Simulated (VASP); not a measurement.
Level of theory: PBE GGA, VASP's PBE PAW potentials (set 64) (plane waves; VASP).

VASP input:

**POSCAR**
```
LiH(100) slab
1.0
  2.8272744988   0.0000000000   0.0000000000
  0.0000000000   2.8272744988   0.0000000000
  0.0000000000   0.0000000000  26.6949962314
Li H
6 6
Cart
  0.0000000000   1.4136372494   8.3830950826
  1.4136372494   0.0000000000  10.3426062812
  0.0000000000   1.4136372494  12.3469353299
  1.4136372494   0.0000000000  14.3480609015
  0.0000000000   1.4136372494  16.3523899502
  1.4136372494   0.0000000000  18.3119011488
  0.0000000000   1.4136372494  10.3433893949
  1.4136372494   0.0000000000   8.3279941518
  0.0000000000   1.4136372494  14.3473509001
  1.4136372494   0.0000000000  12.3476453313
  0.0000000000   1.4136372494  18.3670020796
  1.4136372494   0.0000000000  16.3516068365
```

### KPOINTS
```
Automatic mesh
0
Gamma
7 7 1
0 0 0
```

INCAR:
```
SYSTEM = LiH(100) slab
PREC = Normal
ENCUT = 450
EDIFF = 1E-6
NELM = 100
ALGO = Normal
LREAL = .FALSE.
LASPH = .TRUE.
ISMEAR = 0
SIGMA = 0.05
GGA = PE
LWAVE = .FALSE.
LCHARG = .FALSE.
NELMIN = 4
LDIPOL = .TRUE.
IDIPOL = 3
DIPOL = 0.5 0.5 0.5
LVHAR = .TRUE.
LORBIT = 11
```

POTCAR, in this order: Li_sv H (PBE.64 set). Program: vasp_std. Read from the step before: WAVECAR.

Output

**OUTCAR**
```
 ion  position               nearest neighbor table
   1  0.000  0.500  0.314-
   2  0.500  0.000  0.387-
   3  0.000  0.500  0.463-
   4  0.500  0.000  0.537-
   5  0.000  0.500  0.613-
   6  0.500  0.000  0.686-
   7  0.000  0.500  0.387-
   8  0.500  0.000  0.312-
   9  0.000  0.500  0.537-
  10  0.500  0.000  0.463-
  11  0.000  0.500  0.688-
  12  0.500  0.000  0.613-
  LATTYP: Found a simple tetragonal cell.
 ALAT       =     2.8272744988
 C/A-ratio  =     9.4419541657
 Subroutine PRICEL returns:
 Original cell was already a primitive cell.
 Subroutine GETGRP returns: Found 16 space group operations
The static configuration has the point symmetry D_2d.
 The point group associated with its full space group is D_4h.
The dynamic configuration has the point symmetry D_2d.
 Subroutine INISYM returns: Found 16 space group operations
 Subroutine IBZKPT returns following result:
 Found     10 irreducible k-points:
...
```

**OSZICAR**
```
       N       E                     dE             d eps       ncg     rms          rms(c)
DAV:   1    -0.364644905496E+02   -0.36464E+02   -0.21496E-07   412   0.256E-03    0.919E-05
DAV:   2    -0.364644905495E+02    0.17758E-09   -0.23955E-08   398   0.112E-03    0.436E-05
DAV:   3    -0.364644905462E+02    0.32483E-08   -0.11336E-08   342   0.812E-04    0.245E-05
DAV:   4    -0.364644905443E+02    0.18999E-08   -0.61488E-09   295   0.568E-04
   1 F= -.36464491E+02 E0= -.36464491E+02  d E =-.292689E-13
```

OUTCAR:
```
------------------------ aborting loop because EDIFF is reached ----------------------------------------
  FORCE on cell =-STRESS in cart. coord.  units (eV):
  Direction    XX          YY          ZZ          XY          YZ          ZX
  --------------------------------------------------------------------------------------
  Total       -1.3388418     -1.3388418     -0.9732613      0.0000000      0.0000000      0.0000000
  in kB      -10.0524988    -10.0524988     -7.3075908      0.0000000      0.0000000      0.0000000
  external PRESSURE =      -9.1375295 kB  Pullay stress =       0.0000000 kB
  volume of cell :      213.39
      direct lattice vectors                 reciprocal lattice vectors
     2.827274499  0.000000000  0.000000000     0.353697528  0.000000000  0.000000000
     0.000000000  2.827274499  0.000000000     0.000000000  0.353697528  0.000000000
     0.000000000  0.000000000 26.694996231     0.000000000  0.000000000  0.037460204
 POSITION                                       TOTAL-FORCE (eV/Angst)
 -----------------------------------------------------------------------------------
      0.00000      1.41364      8.38310         0.000000      0.000000      0.015117
      1.41364      0.00000     10.34261         0.000000      0.000000     -0.027701
      0.00000      1.41364     12.34694        -0.000000      0.000000     -0.007143
      1.41364      0.00000     14.34806         0.000000      0.000000      0.007143
      0.00000      1.41364     16.35239         0.000000      0.000000      0.027701
      1.41364      0.00000     18.31190        -0.000000      0.000000     -0.015117
      0.00000      1.41364     10.34339         0.000000      0.000000      0.008315
      1.41364      0.00000      8.32799         0.000000      0.000000      0.015382
      0.00000      1.41364     14.34735         0.000000      0.000000      0.007149
      1.41364      0.00000     12.34765         0.000000      0.000000     -0.007149
      0.00000      1.41364     18.36700         0.000000     -0.000000     -0.015382
      1.41364      0.00000     16.35161        -0.000000      0.000000     -0.008315
 -----------------------------------------------------------------------------------
    total drift:                                0.000000      0.000000      0.000000
  FREE ENERGIE OF THE ION-ELECTRON SYSTEM (eV)
  ---------------------------------------------------
  free  energy   TOTEN  =       -36.4644905443 eV

  energy  without entropy=      -36.4644905443  energy(sigma->0) =      -36.46449054

 total charge

# of ion       s       p       d       tot
------------------------------------------
    1        2.018   0.053   0.000   2.070
    2        2.021   0.058   0.000   2.079
    3        2.020   0.058   0.000   2.078
    4        2.020   0.058   0.000   2.078
    5        2.021   0.058   0.000   2.079
    6        2.018   0.053   0.000   2.070
    7        0.548   0.002   0.000   0.550
    8        0.538   0.001   0.000   0.539
    9        0.547   0.002   0.000   0.548
   10        0.547   0.002   0.000   0.548
   11        0.538   0.001   0.000   0.539
   12        0.548   0.002   0.000   0.550
--------------------------------------------------
tot         15.382   0.348   0.000  15.730
```
(Selected blocks of OUTCAR.)

At this cut-off the stress carries a Pulay error, which pulls relaxed volumes low.

The cell is a thin slab with vacuum, built from LiH (rock salt): (100) face.
